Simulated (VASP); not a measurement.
Computed with PBE GGA, VASP's PBE PAW potentials (set 64) (plane waves; VASP).

A VASP calculation is set up with these files.

**INCAR**
```
! general
SYSTEM  = HgSe
PREC    = Accurate
ENCUT   = 300
LREAL   = .FALSE.
LASPH   = .TRUE.   ! aspherical one-centre terms

! electronic loop
EDIFF   = 1E-6   ! SCF stop (eV)
NELM    = 100
ALGO    = Normal   ! blocked Davidson
LMAXMIX = 6   ! l cut-off of mixed one-centre charges

! smearing
ISMEAR  = -1
SIGMA   = 0.02

! functional
GGA     = PE

! ions
ISIF    = 2

! output
LWAVE   = .FALSE.
LCHARG  = .FALSE.
```

KPOINTS:
```
Automatic mesh
0
Gamma
6 6 6
0 0 0
```

File POSCAR:
```
HgSe
1
    0.0000000000     3.0287520000     3.0287520000
    3.0287520000     0.0000000000     3.0287520000
    3.0287520000     3.0287520000     0.0000000000
Hg Se
1 1
Direct
 -0.0080490000  -0.0011180000   0.0153660000
  0.2580490000   0.2511180000   0.2346340000
```

POTCAR, in this order: Hg Se (PBE.64 set). Program: vasp_std.

Unless said otherwise, spin-orbit coupling is left out, though it shifts the bands of the heavy elements here.

Question: What does the run give for the energy per atom (σ→0), pressure, band gap (on the k-mesh)?

Answer: 
```json
{
  "energy per atom (σ→0)": "-1.978 eV/atom",
  "band gap (on the k-mesh)": "0.02 eV",
  "pressure": "5.68 GPa"
}
```

**OSZICAR**
```
...
DAV:   7    -0.395814674648E+01    0.13622E-01   -0.14612E-01  3237   0.316E+00    0.282E+00
DAV:   8    -0.395691160439E+01    0.12351E-02   -0.19495E-02  3057   0.201E+00    0.251E-01
DAV:   9    -0.395671551547E+01    0.19609E-03   -0.23720E-03  3352   0.772E-01    0.113E-01
DAV:  10    -0.395671384593E+01    0.16695E-05   -0.20510E-04  3130   0.214E-01    0.328E-02
DAV:  11    -0.395672941728E+01   -0.15571E-04   -0.50266E-05  2967   0.796E-02    0.148E-02
DAV:  12    -0.395672742221E+01    0.19951E-05   -0.13749E-05  3567   0.592E-02    0.523E-03
DAV:  13    -0.395672764961E+01   -0.22740E-06   -0.11959E-06  2141   0.843E-03
   1 F= -.39567276E+01 E0= -.39565630E+01  d E =-.329386E-03
```

The structure is a typed HgSe crystal (F-43m). The cell was not relaxed at this level, atoms are displaced from their ideal sites.
